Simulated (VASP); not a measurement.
# Li2ZrO2 (P6/mmm) in VASP: density of states with PBE

Aim: the density of states of Li2ZrO2 with PBE.

All numbers are computed with VASP 6.6.1; they aren't measurements. Logs are shortened: lines on timing, memory, paths and dates and some standing lists are left out, and cuts for length are marked.

## (1) The crystal as given

Symmetry: P6/mmm, No. 191, hexagonal system. Conventional cell: a = 4.079 Å, b = 4.079 Å, c = 3.753 Å, α = 90.00°, β = 90.00°, γ = 120.00°. Li (site symmetry -6m2) is surrounded by 2 O at 1.88 Å. Around Zr (site symmetry 6/mmm) lie 6 O at 2.36 Å. Around O (site symmetry -6m2) lie 2 Li at 1.88 Å.

The cell was built by a generator and needn't be a form met in nature.

## (2) Density of states, PBE

Input file POSCAR:

```
Li2ZrO2
1.0
    4.0793886504      0.0000000000      0.0000000000
   -2.0396943252      3.5328542031      0.0000000000
    0.0000000000      0.0000000000      3.7526131646
Li Zr O
2 1 2
Direct
    0.3333333333      0.6666666667      0.5000000000
    0.6666666667      0.3333333333      0.5000000000
    0.0000000000      0.0000000000      0.0000000000
    0.3333333333      0.6666666667      0.0000000000
    0.6666666667      0.3333333333      0.0000000000
```

Input file INCAR.step1:

```
PREC = Accurate
ENCUT = 520
EDIFF = 1E-6
ISMEAR = 0
SIGMA = 0.1
LREAL = False
LASPH = True
NELM = 100
ALGO = Normal
ISIF = 2
LWAVE = False
LCHARG = True
LMAXMIX = 4
GGA = PE
NBANDS = 23
```

Input file KPOINTS.step1:

```
Automatic mesh
0
Gamma
  12 12 10
```

Input file INCAR.step2:

```
PREC = Accurate
ENCUT = 520
EDIFF = 1E-6
ISMEAR = -5
SIGMA = 0.1
LREAL = False
LASPH = True
NELM = 100
ALGO = Normal
ISIF = 2
LWAVE = False
LCHARG = False
LMAXMIX = 4
GGA = PE
LORBIT = 11
NBANDS = 23
NEDOS = 2001
ICHARG = 11
```

Input file KPOINTS.step2:

```
Automatic mesh
0
Gamma
  18 18 15
```

Potentials or basis: VASP PAW PBE potentials, release 64 (Li_sv, Zr_sv, O).

The run is started by

```sh
> cat potpaw_PBE.64/Li_sv/POTCAR potpaw_PBE.64/Zr_sv/POTCAR potpaw_PBE.64/O/POTCAR > POTCAR
> cp INCAR.step1 INCAR
> cp KPOINTS.step1 KPOINTS
> mpirun -np 1 vasp_std > vasp.out
> cp INCAR.step2 INCAR
> cp KPOINTS.step2 KPOINTS
> mpirun -np 1 vasp_std > vasp.out
```

OUTCAR:

```text
PREC = Accurate
   ENCUT = 520
   EDIFF = 1E-6
   ISMEAR = -5
   LREAL = False
   LASPH = True
   NELM = 100
   ISIF = 2
   GGA = PE
   LORBIT = 11
   ICHARG = 11

 ion  position               nearest neighbor table
   1  0.333  0.667  0.500-   4 1.88   4 1.88   2 2.36   2 2.36   2 2.36   3 3.01   3 3.01   3 3.01
                             3 3.01   3 3.01   3 3.01
   2  0.667  0.333  0.500-   5 1.88   5 1.88   1 2.36   1 2.36   1 2.36   3 3.01   3 3.01   3 3.01
                             3 3.01   3 3.01   3 3.01
   3  0.000  0.000  0.000-   4 2.36   5 2.36   4 2.36   5 2.36   5 2.36   4 2.36   1 3.01   2 3.01
                             1 3.01   2 3.01   2 3.01   1 3.01   2 3.01   1 3.01   2 3.01   1 3.01
   4  0.333  0.667  0.000-   1 1.88   1 1.88   3 2.36   3 2.36   3 2.36
   5  0.667  0.333  0.000-   2 1.88   2 1.88   3 2.36   3 2.36   3 2.36

  LATTYP: Found a hexagonal cell.
 ALAT       =     4.0793886504
 C/A-ratio  =     0.9198959663

  Lattice vectors:

 A1 = (   4.0793886504,   0.0000000000,   0.0000000000)
 A2 = (  -2.0396943252,   3.5328542031,   0.0000000000)
 A3 = (   0.0000000000,   0.0000000000,   3.7526131646)

Analysis of symmetry for initial positions (statically):
=====================================================================
 Subroutine PRICEL returns:
 Original cell was already a primitive cell.

 Routine SETGRP: Setting up the symmetry group for a
 hexagonal supercell.

 Subroutine GETGRP returns: Found 24 space group operations
 (whereof 24 operations were pure point group operations)
 out of a pool of 24 trial point group operations.

The static configuration has the point symmetry D_6h.

Analysis of symmetry for dynamics (positions and initial velocities):
=====================================================================
 Subroutine PRICEL returns:
 Original cell was already a primitive cell.

 Routine SETGRP: Setting up the symmetry group for a
 hexagonal supercell.

 Subroutine GETGRP returns: Found 24 space group operations
 (whereof 24 operations were pure point group operations)
 out of a pool of 24 trial point group operations.

The dynamic configuration has the point symmetry D_6h.

 Subroutine INISYM returns: Found 24 space group operations
 (whereof 24 operations are pure point group operations),
 and found     1 'primitive' translations

----------------------------------------------------------------------------------------

                                     Primitive cell

  volume of cell :      54.0822

  direct lattice vectors                    reciprocal lattice vectors
     4.079388650  0.000000000  0.000000000     0.245134770  0.141528626  0.000000000
    -2.039694325  3.532854203  0.000000000     0.000000000  0.283057251  0.000000000
     0.000000000  0.000000000  3.752613165     0.000000000  0.000000000  0.266480971

  length of vectors
     4.079388650  4.079388650  3.752613165     0.283057251  0.283057251  0.266480971

  position of ions in fractional coordinates (direct lattice)
     0.333333333  0.666666667  0.500000000
     0.666666667  0.333333333  0.500000000
     0.000000000  0.000000000  0.000000000
     0.333333333  0.666666667  0.000000000
     0.666666667  0.333333333  0.000000000

  ion indices of the primitive-cell ions
   primitive index   ion index
                 1           1
                 2           2
                 3           3
                 4           4
                 5           5

----------------------------------------------------------------------------------------

 KPOINTS: Automatic mesh

Automatic generation of k-mesh.
 Grid dimensions read from file:
 generate k-points for:   18   18   15

 Generating k-lattice:

  Cartesian coordinates                     Fractional coordinates (reciprocal lattice)
     0.013618598  0.007862701  0.000000000     0.055555556  0.000000000  0.000000000
     0.000000000  0.015725403  0.000000000     0.000000000  0.055555556  0.000000000
     0.000000000  0.000000000  0.017765398     0.000000000  0.000000000  0.066666667

  Length of vectors
     0.015725403  0.015725403  0.017765398

  Shift w.r.t. Gamma in fractional coordinates (k-lattice)
     0.000000000  0.000000000  0.000000000

 TETIRR: Found   4782 inequivalent tetrahedra from    29160

 Subroutine IBZKPT returns following result:
 ===========================================

 Found    296 irreducible k-points:

 Following reciprocal coordinates:
            Coordinates               Weight
  0.000000  0.000000  0.000000      1.000000
  0.055556 -0.000000  0.000000      6.000000
  0.111111 -0.000000  0.000000      6.000000
  0.166667 -0.000000  0.000000      6.000000
  0.222222 -0.000000  0.000000      6.000000
  0.277778  0.000000  0.000000      6.000000
[... 16 lines left out ...]
  0.333333  0.111111  0.000000     12.000000
  0.388889  0.111111  0.000000     12.000000
 [... further k-points ...]
   k-points           NKPTS =    296   k-points in BZ     NKDIM =    296   number of bands    NBANDS=     23
   number of dos      NEDOS =   2001   number of ions     NIONS =      5
   total plane-waves  NPLWV =  25200
   dimension x,y,z NGX =    30 NGY =   30 NGZ =   28
   dimension x,y,z NGXF=    60 NGYF=   60 NGZF=   56
   ions per type =               2   1   2
   NGX,Y,Z   is equivalent  to a cutoff of  12.23, 12.23, 12.40 a.u.
   NGXF,Y,Z  is equivalent  to a cutoff of  24.45, 24.45, 24.81 a.u.
 SYSTEM =  unknown system
   PREC   = accura    normal or accurate (medium, high low for compatibility)
   ISTART =      0    job   : 0-new  1-cont  2-samecut
   ICHARG =     11    charge: 1-file 2-atom 10-const
   ISPIN  =      1    spin polarized calculation?
   LNONCOLLINEAR =      F non collinear calculations
   LSORBIT =      F    spin-orbit coupling
   LASPH  =      T    aspherical Exc in radial PAW
   ENCUT  =  520.0 eV  38.22 Ry    6.18 a.u.   7.58  7.58  6.98*2*pi/ulx,y,z
   NELM   =    100;   NELMIN=  2; NELMDL=  0     # of ELM steps
   EDIFF  = 0.1E-05   stopping-criterion for ELM
   LREAL  =      F    real-space projection
   EDIFFG = 0.1E-04   stopping-criterion for IOM
   NSW    =      0    number of steps for IOM
   IBRION =     -1    ionic relax: 0-MD 1-quasi-New 2-CG
   NFREE  =      0    steps in history (QN), initial steepest desc. (CG)
   ISIF   =      2    stress and relaxation
   ISYM   =      2    0-nonsym 1-usesym 2-fastsym
   POTIM  = 0.5000    time-step for ionic-motion
   TEBEG  =    0.0;   TEEND  =   0.0 temperature during run
   PSTRESS=    0.0 pullay stress
   NELECT =      30.0000    total number of electrons
   NUPDOWN=      -1.0000    fix difference up-down
   EMIN   =  10.00;   EMAX   =-10.00  energy-range for DOS
   EFERMI =   0.00;   METHOD = LEGACY
   ISMEAR =    -5;   SIGMA  =   0.10  broadening in eV -4-tet -1-fermi 0-gaus
   EFERMI_NEDOS =   21; number of points for ismear=-14 and -15
   IALGO  =     38    algorithm
   IMIX   =      4    mixing-type and parameters
     AMIX     =   0.40;   BMIX     =  1.00
     AMIX_MAG =   1.60;   BMIX_MAG =  1.00
  volume/ion in A,a.u.               =      10.82        72.99
  Fermi-wavevector in a.u.,A,eV,Ry     =   1.345128  2.541924 24.617976  1.809370
  Thomas-Fermi vector in A             =   2.473066
   LORBIT       =     11    0 simple, 1 ext, 2 COOP (PROOUT), +10 PAW based schemes
   GGA     = PE    functional components
   LHFCALC =     F    Hartree Fock is set to
   AEXX    =    0.0000 exact exchange contribution
   IVDW    =     0    specifies the selected vdW correction
   LEPSILON=     F    determine dielectric tensor
   LRPA    =     F    only Hartree local field effects (RPA)
 non-spin polarized calculation
 Fermi weights with tetrahedron method with Bloechl corrections
  energy-cutoff  :      520.00
  volume of cell :       54.08
 maximum number of plane-waves:      1472

 number of electron      30.0000008 magnetization

 Free energy of the ion-electron system (eV)
  ---------------------------------------------------
  ext. energy  EPLUGINS =         0.00000000
  ---------------------------------------------------
  free energy    TOTEN  =       -30.10491582 eV

  energy without entropy =      -30.10491582  energy(sigma->0) =      -30.10491582

 E-fermi :   6.6571     XC(G=0): -10.7371

 val. band max:        6.6770498860   @ k =   0.1111   0.1111   0.4000
 cond. band min:       6.6303470634   @ k =   0.1667   0.1667   0.4667
 fundamental gap:     -0.0467028226
 Fermi energy:         6.6570669650

 k-point     1 :       0.0000    0.0000    0.0000
  band No.  band energies     occupation
      1     -42.8913      2.00000
      2     -39.2780      2.00000
      3     -39.1460      2.00000
      4     -20.8632      2.00000
      5     -20.8246      2.00000
      6     -20.8245      2.00000
[... 15 lines left out ...]
     22      13.5265      0.00000
     23      13.8221      0.00000

 k-point     2 :       0.0556   -0.0000    0.0000
  band No.  band energies     occupation
      1     -42.8911      2.00000
      2     -39.2772      2.00000
      3     -39.1469      2.00000
      4     -20.8629      2.00000
      5     -20.8311      2.00000
      6     -20.8255      2.00000
[... 15 lines left out ...]
     22      13.1182      0.00000
     23      14.3044      0.00000

 k-point     3 :       0.1111   -0.0000    0.0000
  band No.  band energies     occupation
      1     -42.8905      2.00000
      2     -39.2746      2.00000
      3     -39.1495      2.00000
      4     -20.8620      2.00000
      5     -20.8501      2.00000
      6     -20.8282      2.00000
[... 15 lines left out ...]
     22      12.7288      0.00000
     23      14.9076      0.00000
[... 495 lines left out ...]
 k-point    23 :       0.3333    0.1111    0.0000
  band No.  band energies     occupation
      1     -42.8848      2.00000
      2     -39.2411      2.00000
      3     -39.1840      2.00000
      4     -21.0038      2.00000
      5     -20.8665      2.00000
      6     -20.8538      2.00000
[... 15 lines left out ...]
     22      12.8271      0.00000
     23      16.6901      0.00000

 k-point    24 :       0.3889    0.1111    0.0000
  band No.  band energies     occupation
      1     -42.8842      2.00000
      2     -39.2349      2.00000
      3     -39.1903      2.00000
      4     -21.0185      2.00000
      5     -20.8706      2.00000
      6     -20.8529      2.00000
[... 15 lines left out ...]
     22      12.8750      0.00000
     23      16.7029      0.00000

 [... further k-points ...]
[... 5 lines left out ...]
  --------------------------------------------------------------------------------------
  -------------------------------------------------------------------------------------
  Total       -0.0188152     -0.0188152      0.0744102      0.0000000     -0.0000000      0.0000000
  in kB       -0.5573987     -0.5573987      2.2043904      0.0000000     -0.0000000      0.0000000
  external PRESSURE =       0.3631977 kB  Pullay stress =       0.0000000 kB

 VOLUME and BASIS-vectors are now :
 -----------------------------------------------------------------------------
  energy-cutoff  :      520.00
  volume of cell :       54.08
      direct lattice vectors                 reciprocal lattice vectors
     4.079388650  0.000000000  0.000000000     0.245134770  0.141528626  0.000000000
    -2.039694325  3.532854203  0.000000000     0.000000000  0.283057251  0.000000000
     0.000000000  0.000000000  3.752613165     0.000000000  0.000000000  0.266480971

 POSITION                                       TOTAL-FORCE (eV/Angst)
 -----------------------------------------------------------------------------------
     -0.00000      2.35524      1.87631        -0.000000      0.000000     -0.000000
      2.03969      1.17762      1.87631         0.000000      0.000000      0.000000
      0.00000      0.00000      0.00000        -0.000000      0.000000     -0.000000
     -0.00000      2.35524      0.00000        -0.000000      0.000000      0.000000
      2.03969      1.17762      0.00000         0.000000     -0.000000     -0.000000
 -----------------------------------------------------------------------------------
    total drift:                               -0.000000      0.000000     -0.000000

  FREE ENERGIE OF THE ION-ELECTRON SYSTEM (eV)
  ---------------------------------------------------
  free  energy   TOTEN  =       -30.1049158174 eV

  energy  without entropy=      -30.1049158174  energy(sigma->0) =      -30.10491582

 total charge

# of ion       s       p       d       tot
------------------------------------------
    1        2.040   0.096   0.000   2.136
    2        2.040   0.096   0.000   2.136
    3        2.175   5.997   1.373   9.545
    4        1.569   3.432   0.000   5.000
    5        1.569   3.432   0.000   5.000
--------------------------------------------------
tot          9.392  13.052   1.373  23.817
```

Run time: 2.6 min. Hardware: 1 thread of Intel Xeon 6975P-C (Granite Rapids), shared host; peak memory 0.42 GiB.

Results:

```yaml
Valence_electrons_inside_the_program's_atomic_spheres: Li 2.14; Zr 9.54; O 5.00
```

Levels at points of the mesh, in eV from the Fermi level:
| k point | band 11 | band 12 | band 13 | band 14 | band 15 | band 16 | band 17 | band 18 | band 19 | band 20 |
| --- | --- | --- | --- | --- | --- | --- | --- | --- | --- | --- |
| (0.00, 0.00, 0.00) | -5.27 | -3.09 | -2.68 | -1.74 | -1.74 | 1.90 | 1.90 | 4.17 | 5.61 | 5.61 |
| (0.50, 0.00, 0.00) | -5.09 | -3.92 | -2.67 | -2.42 | -2.06 | 1.59 | 2.72 | 2.89 | 2.95 | 4.23 |

States per cell in windows of 1 eV (zero at the Fermi level; states under -8 eV left out):
```
from (eV)  total  Zr3_d  O4_p  O5_p  Li1_p  Li2_p  Zr3_s
     -8.0   0.00   0.00  0.00  0.00   0.00   0.00   0.00
     -7.0   0.68   0.06  0.16  0.16   0.00   0.00   0.02
     -6.0   3.70   0.24  0.90  0.90   0.02   0.02   0.04
     -5.0   1.69   0.07  0.45  0.45   0.01   0.01   0.02
     -4.0   3.00   0.15  0.89  0.89   0.02   0.02   0.03
     -3.0   1.80   0.22  0.49  0.49   0.00   0.00   0.03
     -2.0   2.27   0.33  0.53  0.53   0.01   0.01   0.03
     -1.0   0.91   0.27  0.01  0.01   0.02   0.02   0.01
      0.0   1.43   0.62  0.06  0.06   0.03   0.03   0.00
      1.0   2.19   1.08  0.15  0.15   0.02   0.02   0.00
      2.0   0.86   0.53  0.03  0.03   0.00   0.00   0.00
      3.0   1.93   1.18  0.06  0.06   0.01   0.01   0.02
      4.0   2.97   1.45  0.21  0.21   0.06   0.06   0.01
      5.0   2.90   1.16  0.20  0.20   0.14   0.14   0.01
      6.0   1.51   0.48  0.05  0.05   0.11   0.11   0.02
      7.0   0.57   0.14  0.02  0.02   0.04   0.04   0.03
```

Caveat: the cutoff is under 1.25 times the usual one of these potentials, so pressure, stress and relaxed cells hold a basis-set (Pulay) error; tetrahedron occupations give inexact forces and stress in metals.
